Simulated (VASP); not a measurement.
These are PBE GGA, VASP's PBE PAW potentials (set 64) (plane waves; VASP 6.6.1) values and carry that method's errors.

VASP ran on this input.

File POSCAR:
```
LiCl
1.0
  0.0000000000   2.5700000000   2.5700000000
  2.5700000000   0.0000000000   2.5700000000
  2.5700000000   2.5700000000   0.0000000000
Li Cl
1 1
Cartesian
  0.0000000000   0.0000000000   0.0000000000
  2.5700000000   2.5700000000   2.5700000000
```

File KPOINTS:
```
Automatic
0
gamma
 8 8 8
```

**INCAR**
```
SYSTEM=LiCl
PREC=Accurate; ENCUT=520; LREAL=.False.
LASPH=.True.
EDIFF=1E-6; NELM=100; ALGO=Normal
ISMEAR=0; SIGMA=0.05
GGA=PE
IBRION=2; NSW=60; ISIF=3
EDIFFG=-0.01
LWAVE=.False.; LCHARG=.False.
```

POTCAR, in this order: Li_sv Cl (PBE.64 set). Program: vasp_std.

Q: What does the run give for the energy per atom (σ→0), band gap (on the k-mesh)?

A: 
The energy per atom (σ→0) is -3.693 eV/atom and the band gap (on the k-mesh) comes out as 6.30 eV.

**OSZICAR**
```
...
DAV:   7    -0.738168517813E+01   -0.17648E-02   -0.57945E-02   745   0.156E+00    0.922E-01
DAV:   8    -0.738605801832E+01   -0.43728E-02   -0.87894E-03   589   0.797E-01    0.140E-01
DAV:   9    -0.738604893491E+01    0.90834E-05   -0.31591E-04   698   0.160E-01    0.426E-02
DAV:  10    -0.738611436478E+01   -0.65430E-04   -0.11439E-04   563   0.976E-02    0.226E-02
DAV:  11    -0.738612068532E+01   -0.63205E-05   -0.58212E-06   758   0.231E-02    0.523E-03
DAV:  12    -0.738612222183E+01   -0.15365E-05   -0.42297E-07   540   0.605E-03    0.327E-03
DAV:  13    -0.738612154726E+01    0.67457E-06   -0.14820E-07   271   0.349E-03
   1 F= -.73861215E+01 E0= -.73861215E+01  d E =-.738612E+01
```

The compound is LiCl in the rock salt structure. The cell relaxation met its criterion at the first step, so the cell stayed as given.
